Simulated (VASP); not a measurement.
Given:

```xyz
1
Lattice="-1.7885 1.7885 1.7885 1.7885 -1.7885 1.7885 1.7885 1.7885 -1.7885" Properties=species:S:1:pos:R:3 pbc="T T T"
Rb     1.7885     1.7885     1.7885
```

Calculation: PBE GGA, VASP's PBE PAW potentials (set 64) (plane waves; VASP). Settings: 500 eV cut-off, 14×14×14 Γ-centred mesh, first-order Methfessel-Paxton smearing of 0.10 eV, potentials Rb_sv.

Energy and stress use the plane-wave basis of the starting cell.

### Question
The ions, cell shape and volume at an external pressure of 45.0 GPa are relaxed. Predict the relaxed structure.

### Answer

```xyz
1
Lattice="-1.6866 1.6866 1.6866 1.6866 -1.6866 1.6866 1.6866 1.6866 -1.6866" Properties=species:S:1:pos:R:3 pbc="T T T"
Rb     1.6866     1.6866    -1.6866
```
Space group Im-3m (229), at a tolerance of 0.03 Å.

### Question
How do energy and volume change from the first to the last step?

### Answer
The energy (σ→0) changes by +843.8 meV/atom and the volume by -16.1 %, in 4 ionic steps.

The compound is Rb in the bcc structure. This run relaxes it under an external pressure of 45 GPa. Symmetry was kept, so distortions that lower it aren't found. Real Rb leaves the bcc structure well below this pressure, so the cell is a hypothetical bcc phase, not the stable one.
